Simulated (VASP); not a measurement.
OSZICAR of a VASP run on TiS$_{2}$ (space group P-3m1):

### OSZICAR
```
       N       E                     dE             d eps       ncg     rms          rms(c)
DAV:   1     0.150756785294E+03    0.15076E+03   -0.89446E+03  1128   0.105E+03
DAV:   2    -0.127312263820E+02   -0.16349E+03   -0.16185E+03  1344   0.309E+02
DAV:   3    -0.245724816055E+02   -0.11841E+02   -0.11625E+02  1528   0.837E+01
DAV:   4    -0.248671092864E+02   -0.29463E+00   -0.29450E+00  1616   0.132E+01
DAV:   5    -0.248776805578E+02   -0.10571E-01   -0.10571E-01  1672   0.194E+00    0.147E+01
DAV:   6    -0.222504675701E+02    0.26272E+01   -0.41266E+01  1576   0.518E+01    0.112E+01
DAV:   7    -0.214160387824E+02    0.83443E+00   -0.21267E+01  1648   0.320E+01    0.558E+00
DAV:   8    -0.211736109087E+02    0.24243E+00   -0.40231E+00  1448   0.158E+01    0.284E+00
DAV:   9    -0.211025857032E+02    0.71025E-01   -0.49016E-01  1416   0.556E+00    0.598E-01
DAV:  10    -0.211025482433E+02    0.37460E-04   -0.18075E-02  1352   0.115E+00    0.338E-01
DAV:  11    -0.211046701238E+02   -0.21219E-02   -0.17664E-02  1664   0.890E-01    0.348E-01
DAV:  12    -0.211025554755E+02    0.21146E-02   -0.12672E-02  1632   0.780E-01    0.438E-02
DAV:  13    -0.211025998292E+02   -0.44354E-04   -0.16113E-04  1264   0.975E-02    0.369E-02
DAV:  14    -0.211025795926E+02    0.20237E-04   -0.11369E-04  1752   0.764E-02    0.758E-03
DAV:  15    -0.211025771418E+02    0.24508E-05   -0.48237E-06  1264   0.144E-02    0.583E-03
DAV:  16    -0.211025769698E+02    0.17191E-06   -0.26178E-07   808   0.339E-03
   1 F= -.21102577E+02 E0= -.21095211E+02  d E =-.147328E-01
```

Problem. Which electronic solver shows in the log?

Solution. It is blocked Davidson (ALGO = Normal, or the opening steps of other solvers). The INCAR had ALGO = Normal.

Problem. Can the final energy be trusted as converged?

Solution. Self-consistency was reached. It stopped with EDIFF = 1E-6, NELM = 100 (PBEsol GGA, plane waves, VASP's PBE PAW potentials (set 64)).

The structure is a typed TiS2 crystal (P-3m1). The cell was not relaxed at this level.
